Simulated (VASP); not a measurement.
Write the native input for VASP 6.6.1 that does the following.

```yaml
Task: single point
Functional: PBEsol
Potentials_or_basis: VASP PAW PBE potentials, release 64 (Pb_d, O, Ca_sv)
Cutoff: 520 eV
k_mesh: 5 × 5 × 5
Occupations: gaussian, width 0.05 eV
Spin: no spin polarisation
Dipole_correction: no
Further_INCAR_settings: ALGO = Normal; EDIFF = 1e-06; NBANDS = 33
```

The structure of Ca3PbO lies in POSCAR:

```
Ca3PbO
1.0
    4.7981899568      0.0000000000      0.0000000000
    0.0000000000      4.7981899568      0.0000000000
    0.0000000000      0.0000000000      4.7981899568
Pb O Ca
1 1 3
Direct
    0.0000000000      0.0000000000      0.0000000000
    0.5000000000      0.5000000000      0.5000000000
    0.5000000000      0.5000000000      0.0000000000
    0.0000000000      0.5000000000      0.5000000000
    0.5000000000      0.0000000000      0.5000000000
```

One way to write it, as run:

INCAR

```
PREC = Accurate
ENCUT = 520
EDIFF = 1E-6
ISMEAR = 0
SIGMA = 0.05
LREAL = F
LASPH = T
NELM = 80
ALGO = Normal
ISIF = 2
LWAVE = F
LCHARG = F
GGA = PS
NBANDS = 33
```

KPOINTS

```
Automatic mesh
0
Gamma
  5 5 5
```

Potentials or basis: VASP PAW PBE potentials, release 64 (Pb_d, O, Ca_sv).

Launch:

```console
$ cat potpaw_PBE.64/Pb_d/POTCAR potpaw_PBE.64/O/POTCAR potpaw_PBE.64/Ca_sv/POTCAR > POTCAR
$ mpirun -np 1 vasp_std > vasp.out
```

Results of the run:

- Pressure: 0.2 GPa
- Band gap on the k mesh: zero (filled and empty bands touch)

Caveat: semilocal functionals underestimate gaps, so a narrow gap can read as zero; the PAW data sets were made with another functional, which shifts forces and pressure a little; spin-orbit coupling is left out, which moves the levels of the heavy elements.

It took 47 s on 1 thread of Intel Xeon 8259CL (shared host), peak memory 0.22 GiB.
